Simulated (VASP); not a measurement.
# ScClO (P1) in VASP: single point with r2SCAN

Aim: the single point of ScClO with r2SCAN.

All numbers are computed with VASP 6.6.1; they aren't measurements. Logs are shortened: lines on timing, memory, paths and dates and some standing lists are left out, and cuts for length are marked.

**1. Starting point**

The typed cell holds 6 atoms: a = 3.469 Å, b = 3.801 Å, c = 8.542 Å, α = 92.59°, β = 88.99°, γ = 91.10°.

The cell was built by a generator and needn't be a form met in nature.

**2. Single point, r2SCAN**

POSCAR

```
ScClO
1.0
    3.4691730000     -0.0327893600      0.0301450100
   -0.0365186000      3.7993850200     -0.0865938400
    0.0738664700     -0.1905191300      8.5399243100
Cl O Sc
2 2 2
Direct
    0.2258920000      0.2244430000      0.1730510000
    0.7536580000      0.7338250000      0.8283130000
    0.7568010000      0.7566520000      0.4602330000
    0.2091590000      0.2548810000      0.5250850000
    0.7515410000      0.2702790000      0.4022910000
    0.2536940000      0.7869480000      0.6102030000
```

INCAR.step1

```
SYSTEM = ScClO
ALGO     = Normal         ! electronic algorithm
EDIFF    = 1E-4           ! SCF threshold, eV
ENCUT    = 520            ! plane-wave cutoff, eV
GGA      = PE             ! functional
ISMEAR   = -1             ! smearing method
LASPH    = .True.         ! aspherical terms in the spheres
LCHARG   = .False.        ! write CHGCAR
LREAL    = .False.        ! projectors in reciprocal space
LWAVE    = .True.         ! write WAVECAR
NBANDS   = 33             ! bands
NELM     = 100            ! most SCF steps
PREC     = Accurate       ! precision mode
SIGMA    = 0.1            ! smearing width, eV
```

INCAR.step2

```
SYSTEM = ScClO
ALGO     = Normal         ! electronic algorithm
EDIFF    = 1E-7           ! SCF threshold, eV
ENCUT    = 520            ! plane-wave cutoff, eV
ISIF     = 2              ! what is computed and relaxed
ISMEAR   = -1             ! smearing method
ISTART   = 1            
LASPH    = .True.         ! aspherical terms in the spheres
LCHARG   = .False.        ! write CHGCAR
LMIXTAU  = .True.       
LREAL    = .False.        ! projectors in reciprocal space
LWAVE    = .False.        ! write WAVECAR
METAGGA  = R2SCAN         ! meta-GGA
NBANDS   = 33             ! bands
NELM     = 100            ! most SCF steps
PREC     = Accurate       ! precision mode
SIGMA    = 0.1            ! smearing width, eV
```

KPOINTS

```
Automatic mesh
0
Gamma
  5 5 2
  0 0 0.5
```

Potentials or basis: VASP PAW PBE potentials, release 64 (Cl, O, Sc_sv).

Started as:

```sh
cat potpaw_PBE.64/Cl/POTCAR potpaw_PBE.64/O/POTCAR potpaw_PBE.64/Sc_sv/POTCAR > POTCAR
cp INCAR.step1 INCAR
mpirun -np 1 vasp_std > vasp.out
cp INCAR.step2 INCAR
mpirun -np 1 vasp_std > vasp.out
```

OUTCAR:

```text
SYSTEM = ScClO
   EDIFF = 1E-7
   ENCUT = 520
   ISIF = 2
   ISMEAR = -1
   ISTART = 1
   LASPH = .True.
   LREAL = .False.
   METAGGA = R2SCAN
   NELM = 100
   PREC = Accurate

 ion  position               nearest neighbor table
   1  0.226  0.224  0.173-   5 2.54   5 2.70
   2  0.754  0.734  0.828-   6 2.54   6 2.58
   3  0.757  0.757  0.460-   5 1.89   5 2.04   6 2.15   6 2.16
   4  0.209  0.255  0.525-   5 1.92   6 1.96   6 2.12   5 2.14
   5  0.752  0.270  0.402-   3 1.89   4 1.92   3 2.04   4 2.14   1 2.54   1 2.70   6 3.09   6 3.11
                             6 3.12   6 3.18
   6  0.254  0.787  0.610-   4 1.96   4 2.12   3 2.15   3 2.16   2 2.54   2 2.58   5 3.09   5 3.11
                             5 3.12   5 3.18

  LATTYP: Found a triclinic cell.
 ALAT       =     7.8471155743
 B/A-ratio  =     0.4421317467
 C/A-ratio  =     1.4241120401
 COS(alpha) =     0.0003141571
 COS(beta)  =     0.3129857878
 COS(gamma) =     0.8749383573

  Lattice vectors:

 A1 = (  -6.9018274000,  -3.7338063000,   0.0263038200)
 A2 = (  -3.4691730000,   0.0327893600,  -0.0301450100)
 A3 = (  -0.0008292700,  -7.4082509100,  -8.3667366300)

Analysis of symmetry for initial positions (statically):
=====================================================================
 Subroutine PRICEL returns:
 Original cell was already a primitive cell.

 Routine SETGRP: Setting up the symmetry group for a
 triclinic supercell.

 Subroutine GETGRP returns: Found  1 space group operations
 (whereof  1 operations were pure point group operations)
 out of a pool of  2 trial point group operations.

The static configuration has the point symmetry C_1 .

Analysis of symmetry for dynamics (positions and initial velocities):
=====================================================================
 Subroutine PRICEL returns:
 Original cell was already a primitive cell.

 Routine SETGRP: Setting up the symmetry group for a
 triclinic supercell.

 Subroutine GETGRP returns: Found  1 space group operations
 (whereof  1 operations were pure point group operations)
 out of a pool of  2 trial point group operations.

The dynamic configuration has the point symmetry C_1 .

 Subroutine INISYM returns: Found  1 space group operations
 (whereof  1 operations are pure point group operations),
 and found     1 'primitive' translations

[... 101 lines left out ...]
   EDIFF  = 0.1E-06   stopping-criterion for ELM
   LREAL  =      F    real-space projection
   EDIFFG = 0.1E-05   stopping-criterion for IOM
   NSW    =      0    number of steps for IOM
   IBRION =     -1    ionic relax: 0-MD 1-quasi-New 2-CG
   NFREE  =      0    steps in history (QN), initial steepest desc. (CG)
   ISIF   =      2    stress and relaxation
   ISYM   =      2    0-nonsym 1-usesym 2-fastsym
   POTIM  = 0.5000    time-step for ionic-motion
   TEBEG  =    0.0;   TEEND  =   0.0 temperature during run
   PSTRESS=    0.0 pullay stress
   NELECT =      48.0000    total number of electrons
   NUPDOWN=      -1.0000    fix difference up-down
   EMIN   =  10.00;   EMAX   =-10.00  energy-range for DOS
   EFERMI =   0.00;   METHOD = LEGACY
   ISMEAR =    -1;   SIGMA  =   0.10  broadening in eV -4-tet -1-fermi 0-gaus
   EFERMI_NEDOS =   21; number of points for ismear=-14 and -15
   IALGO  =     38    algorithm
   IMIX   =      4    mixing-type and parameters
     AMIX     =   0.40;   BMIX     =  1.00
     AMIX_MAG =   1.60;   BMIX_MAG =  1.00
  volume/ion in A,a.u.               =      18.75       126.52
  Fermi-wavevector in a.u.,A,eV,Ry     =   1.232503  2.329093 20.668112  1.519063
  Thomas-Fermi vector in A             =   2.367270
   LORBIT       =      0    0 simple, 1 ext, 2 COOP (PROOUT), +10 PAW based schemes
   METAGGA = R2SCAN    functional components
   LHFCALC =     F    Hartree Fock is set to
   AEXX    =    0.0000 exact exchange contribution
   IVDW    =     0    specifies the selected vdW correction
   LEPSILON=     F    determine dielectric tensor
   LRPA    =     F    only Hartree local field effects (RPA)
 non-spin polarized calculation
  energy-cutoff  :      520.00
  volume of cell :      112.49
 maximum number of plane-waves:      3044
 NGX is ok and might be reduce to    28
   NGX = 13   NGY = 15   NGZ = 31

 number of electron      47.9999999 magnetization

 Free energy of the ion-electron system (eV)
  ---------------------------------------------------
  ext. energy  EPLUGINS =         0.00000000
  ---------------------------------------------------
  free energy    TOTEN  =       -65.50683887 eV

  energy without entropy =      -65.50683883  energy(sigma->0) =      -65.50683885

 E-fermi :   2.5283     XC(G=0):  -9.5713

 val. band max:        0.8082558950   @ k =  -0.4000   0.0000   0.2500
 cond. band min:       4.3434192125   @ k =  -0.0000   0.0000   0.2500
 fundamental gap:      3.5351633175
 Fermi energy:         2.5282686096

 k-point     1 :      -0.0000    0.0000    0.2500
  band No.  band energies     occupation
      1     -49.8612      2.00000
      2     -48.8676      2.00000
      3     -27.6567      2.00000
      4     -27.6014      2.00000
      5     -27.4772      2.00000
      6     -26.7268      2.00000
[... 853 lines left out ...]
     32       7.1453      0.00000
     33       7.2451      0.00000

 [... further k-points ...]

------------------------ aborting loop because EDIFF is reached ----------------------------------------

  FORCE on cell =-STRESS in cart. coord.  units (eV):
  Direction    XX          YY          ZZ          XY          YZ          ZX
  --------------------------------------------------------------------------------------
  -------------------------------------------------------------------------------------
  Total        3.4581115     10.2361299      0.4689693      0.6144834      0.1142481      0.8568657
  in kB       49.2547015    145.7956220      6.6796404      8.7522319      1.6272629     12.2045409
  external PRESSURE =      67.2433213 kB  Pullay stress =       0.0000000 kB

 VOLUME and BASIS-vectors are now :
 -----------------------------------------------------------------------------
  energy-cutoff  :      520.00
  volume of cell :      112.49
      direct lattice vectors                 reciprocal lattice vectors
     3.469173000 -0.032789360  0.030145010     0.288299946  0.002715603 -0.002433081
    -0.036518600  3.799385020 -0.086593840     0.002438288  0.263357353  0.005854209
     0.073866470 -0.190519130  8.539924310    -0.000992944  0.002660827  0.117165006

 POSITION                                       TOTAL-FORCE (eV/Angst)
 -----------------------------------------------------------------------------------
      0.78824      0.81237      1.46522         0.115645      0.105101      0.708039
      2.64896      2.60556      7.03290        -0.136285      0.151020     -0.715810
      2.63184      2.76231      3.88765        -0.791076      1.248802      1.624871
      0.75509      0.86149      4.46842         2.324594      1.148708      1.944231
      2.62707      0.92561      3.43479        -1.215262     -1.571697     -4.583112
      0.89644      2.86534      5.15059        -0.297616     -1.081934      1.021781
 -----------------------------------------------------------------------------------
    total drift:                               -0.002380      0.000858      0.004557

  FREE ENERGIE OF THE ION-ELECTRON SYSTEM (eV)
  ---------------------------------------------------
  free  energy   TOTEN  =       -65.5068388672 eV

  energy  without entropy=      -65.5068388328  energy(sigma->0) =      -65.50683885
```

Run time: 4.3 min. Hardware: 1 thread of Intel Xeon Platinum 8375C at 2.90GHz (Ice Lake), shared host; peak memory 0.27 GiB.

Results:

- Free energy: -65.5068 eV
- Pressure: 6.7 GPa
- Largest force: 4.995 eV/Å
- Band gap on the k mesh: 3.54 eV, indirect (least direct gap 3.73 eV)

Forces in eV/Å, atoms in the order of the input:
```
Cl   0.116  0.105  0.708
Cl  -0.136  0.151 -0.716
O   -0.791  1.249  1.625
O    2.325  1.149  1.944
Sc  -1.215 -1.572 -4.583
Sc  -0.298 -1.082  1.022
```

Stress tensor (GPa, compression positive):
```
 4.93  0.88  1.22
 0.88 14.58  0.16
 1.22  0.16  0.67
```

Levels at points of the mesh, in eV from the valence-band top:
```
           k point  band 20  band 21  band 22  band 23  band 24  band 25  band 26  band 27  band 28  band 29
(0.00, 0.00, 0.25)    -1.35    -1.30    -1.08    -0.26    -0.24     3.54     3.71     4.95     5.17     5.29
```

Caveat: the PAW data sets were made with another functional, which shifts forces and pressure a little. A k mesh can miss the band edges.
